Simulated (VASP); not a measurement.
Computed with rev-vdW-DF2, VASP's PBE PAW potentials (set 64) (plane waves; VASP).

VASP input:

**POSCAR**
```
ZnTe
3.0689720
  0.0000000000   0.9999999752   0.9999999752
  0.9999999752   0.0000000000   0.9999999752
  0.9999999752   0.9999999752   0.0000000000
Zn Te
1 1
Cart
  0.0000000000   0.0000000000   0.0000000000
  0.4999999876   0.4999999876   0.4999999876
```

INCAR:
```
EDIFF  =  1E-7
LCHARG  =  .True.
GGA  =  MK
PARAM1  =  0.1234568
NEDOS  =  601
PREC  =  Accurate
ALGO  =  Normal   ! blocked Davidson
LORBIT  =  11
LWAVE  =  .False.
ISIF  =  2   ! forces and stress, cell fixed
LREAL  =  .False.   ! projection in real space or not
ZAB_VDW  =  -1.8867
AGGAC  =  0.0
LASPH  =  .True.   ! aspherical one-centre terms
SYSTEM  =  ZnTe
NELM  =  100   ! most electronic steps
ENCUT  =  520   ! plane-wave cut-off (eV)
LUSE_VDW  =  .True.
ISMEAR  =  -5
LMAXMIX  =  4
PARAM2  =  0.7114
```

**KPOINTS**
```
Automatic mesh
0
Gamma
8 8 8
0 0 0
```

POTCAR, in this order: Zn Te (PBE.64 set). Program: vasp_std.

Unless said otherwise, spin-orbit coupling is left out, though it shifts the bands of the heavy elements here.

### Question
Predict the energy per atom (σ→0), band gap (on the k-mesh).

### Answer

```
Quantity                           Value
------------------------  --------------
energy per atom (σ→0)     -0.371 eV/atom
band gap (on the k-mesh)         1.05 eV
```

### OSZICAR
```
...
DAV:   7    -0.742524079846E+00    0.10214E-01   -0.10700E-01   829   0.383E+00    0.138E+00
DAV:   8    -0.741992622803E+00    0.53146E-03   -0.40939E-03  1017   0.667E-01    0.361E-01
DAV:   9    -0.741998459337E+00   -0.58365E-05   -0.77892E-04   804   0.303E-01    0.109E-01
DAV:  10    -0.742003856089E+00   -0.53968E-05   -0.62469E-05   902   0.762E-02    0.715E-02
DAV:  11    -0.742017530240E+00   -0.13674E-04   -0.23521E-05   784   0.398E-02    0.326E-02
DAV:  12    -0.742017942786E+00   -0.41255E-06   -0.15969E-06   930   0.152E-02    0.940E-03
DAV:  13    -0.742017950872E+00   -0.80852E-08   -0.40382E-08   512   0.166E-03
   1 F= -.74201795E+00 E0= -.74201795E+00  d E =0.000000E+00
```

The compound is ZnTe in the zinc blende structure. It was relaxed first.
